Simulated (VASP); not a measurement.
Method: PBE GGA, VASP's PBE PAW potentials (set 64) (plane waves; VASP).

VASP input:

File POSCAR:
```
As
1
    3.4783348289    -1.8860757625    -0.0660274475
    3.4783348289     1.8860757625    -0.0660274475
    2.5148911797    -0.0000000000     3.0554499830
As
2
Direct
  0.2319252450   0.2319252450   0.2319252451
  0.7680747550   0.7680747550   0.7680747549
```

INCAR:
```
SYSTEM = As
PREC = Accurate; ENCUT = 500; LREAL = .FALSE.
LASPH = .TRUE.
EDIFF = 1E-6; NELM = 100; ALGO = Normal
LMAXMIX = 4
ISMEAR = 1; SIGMA = 0.1
GGA = PE
IBRION = 2; NSW = 40; ISIF = 3
EDIFFG = -0.02; PSTRESS = 50
LWAVE = .FALSE.; LCHARG = .FALSE.
```

File KPOINTS:
```
Automatic mesh
0
Gamma
12 12 12
0 0 0
```

POTCAR, in this order: As (PBE.64 set). Program: vasp_std.

**Question.** What does the run give for the energy per atom (σ→0), pressure, band gap (on the k-mesh)?

**Answer.** 
The energy per atom (σ→0) comes out as -4.642 eV/atom and the band gap (on the k-mesh) is none (metal, semimetal or under 0.01 eV). The pressure is 50.2 kbar. The energy leaves out the PV term, which PSTRESS adds to F and E0 in the last line of the OSZICAR (an enthalpy for the two-atom cell).

**OSZICAR**
```
...
DAV:   4    -0.929256553125E+01   -0.56816E-02   -0.56803E-02  4334   0.185E+00
DAV:   5    -0.929257843777E+01   -0.12907E-04   -0.12907E-04  3910   0.770E-02    0.337E+00
DAV:   6    -0.928619398684E+01    0.63845E-02   -0.37993E-03  3796   0.523E-01    0.203E+00
DAV:   7    -0.928326322133E+01    0.29308E-02   -0.85841E-03  3610   0.809E-01    0.901E-02
DAV:   8    -0.928338633792E+01   -0.12312E-03   -0.23067E-04  3597   0.117E-01    0.294E-02
DAV:   9    -0.928342157289E+01   -0.35235E-04   -0.48591E-05  3813   0.581E-02    0.799E-03
DAV:  10    -0.928342119386E+01    0.37903E-06   -0.34299E-06  3904   0.125E-02
   1 F= -.80127647E+01 E0= -.80127702E+01  d E =-.801276E+01
```

The compound is As in the a7 structure. It was relaxed first under an external pressure of 5 GPa.
